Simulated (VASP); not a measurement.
VASP input:

INCAR:
```
SYSTEM = TlBr
PREC = Accurate
ENCUT = 400
EDIFF = 1E-6
NELM = 100
ALGO = Normal
LREAL = .FALSE.
LASPH = .TRUE.
ISMEAR = 0
SIGMA = 0.05
GGA = PE
LMAXMIX = 4
LWAVE = .FALSE.
LCHARG = .FALSE.
ISIF = 2
```

File KPOINTS:
```
Automatic mesh
0
Gamma
5 5 5
0 0 0
```

POSCAR:
```
TlBr
1
    3.9900000000     0.0000000000     0.0000000000
    0.0000000000     3.9900000000     0.0000000000
    0.0000000000     0.0000000000     3.9900000000
Tl Br
1 1
Direct
  0.0000000000   0.0000000000   0.0000000000
  0.5000000000   0.5000000000   0.5000000000
```

POTCAR, in this order: Tl_d Br (PBE.64 set). Program: vasp_gam.

The run wrote:

File standard output:
```
 POSCAR found type information on POSCAR TlBr
 POSCAR found :  2 types and       2 ions
 Reading from existing POTCAR
 Reading from existing POTCAR
 LDA part: xc-table for (Slater+PW92), standard interpolation

 -----------------------------------------------------------------------------
|                                                                             |
|     EEEEEEE  RRRRRR   RRRRRR   OOOOOOO  RRRRRR      ###     ###     ###     |
|     E        R     R  R     R  O     O  R     R     ###     ###     ###     |
|     E        R     R  R     R  O     O  R     R     ###     ###     ###     |
|     EEEEE    RRRRRR   RRRRRR   O     O  RRRRRR       #       #       #      |
|     E        R   R    R   R    O     O  R   R                               |
|     E        R    R   R    R   O     O  R    R      ###     ###     ###     |
|     EEEEEEE  R     R  R     R  OOOOOOO  R     R     ###     ###     ###     |
|                                                                             |
|     You are using the Gamma-point-only version with more than one           |
|     k-point or some other non-Gamma k-point.                                |
|                                                                             |
|       ---->  I REFUSE TO CONTINUE WITH THIS SICK JOB ... BYE!!! <----       |
|                                                                             |
 -----------------------------------------------------------------------------
```

Task: From input and log, find the fault in this run and mend it.

Result: The cause: the Γ-only program was given a k-mesh. VASP stops with an error: You are using the Gamma-point-only version with more than one k-point or some other non-Gamma k-point. ----> I REFUSE TO CONTINUE WITH THIS SICK JOB ... BYE!!! <---- To mend it, run vasp_std.

The mended run (PBE GGA, plane waves, VASP's PBE PAW potentials (set 64)) converges, and its OSZICAR ends with
```
   1 F= -.55358628E+01 E0= -.55358628E+01  d E =-.289048E-11
```

The compound is TlBr in the CsCl type structure. The cell was not relaxed at this level.
